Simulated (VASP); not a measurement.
Method: LDA (Ceperley-Alder, Perdew-Zunger), VASP's LDA PAW potentials (set 64) (plane waves; VASP 6.6.1).

VASP input:

File POSCAR:
```
ZnSe
1
    0.0000000000     2.5727855617     2.5727855617
    2.5727855617     0.0000000000     2.5727855617
    2.5727855617     2.5727855617     0.0000000000
Zn Se
1 1
Direct
  0.0000000000   0.0000000000   0.0000000000
  0.2500000000   0.2500000000   0.2500000000
```

KPOINTS:
```
Regular mesh
0
Gamma
  9 9 9
0 0 0
```

INCAR:
```
ALGO = Normal
EDIFF = 1E-6
EDIFFG = -0.02
ENCUT = 500
IBRION = 2
ISIF = 3
ISMEAR = 0
LASPH = .TRUE.
LCHARG = .FALSE.
LMAXMIX = 4
LREAL = .FALSE.
LWAVE = .FALSE.
NELM = 100
NSW = 40
PREC = Accurate
PSTRESS = 300
SIGMA = 0.05
SYSTEM = ZnSe
```

POTCAR, in this order: Zn Se (LDA.64 set). Program: vasp_std.

**Question.** What does the run give for the energy per atom (σ→0), without the pressure–volume term?

**Answer.** 
The energy per atom (σ→0) comes out as -3.339 eV/atom.

### OSZICAR
```
...
DAV:   6    -0.672800117012E+01    0.34905E+00   -0.84694E-01  1135   0.377E+01    0.633E+00
DAV:   7    -0.668411753528E+01    0.43884E-01   -0.33509E-01   995   0.676E+00    0.242E+00
DAV:   8    -0.667813831649E+01    0.59792E-02   -0.63025E-03  1343   0.181E+00    0.575E-01
DAV:   9    -0.667709286075E+01    0.10455E-02   -0.19417E-03  1015   0.523E-01    0.660E-02
DAV:  10    -0.667707606054E+01    0.16800E-04   -0.19664E-04  1129   0.214E-01    0.426E-02
DAV:  11    -0.667707838298E+01   -0.23224E-05   -0.95128E-06  1036   0.598E-02    0.809E-03
DAV:  12    -0.667707830358E+01    0.79400E-07   -0.14882E-06   605   0.252E-02
   1 F= -.29956406E+00 E0= -.29956406E+00  d E =-.299564E+00
```

F and E0 in the last line of OSZICAR include the pressure–volume term, so they are enthalpies per cell. The compound is ZnSe held in the zinc blende structure, which real ZnSe has left at such a pressure. It was relaxed first under an external pressure of 30 GPa.
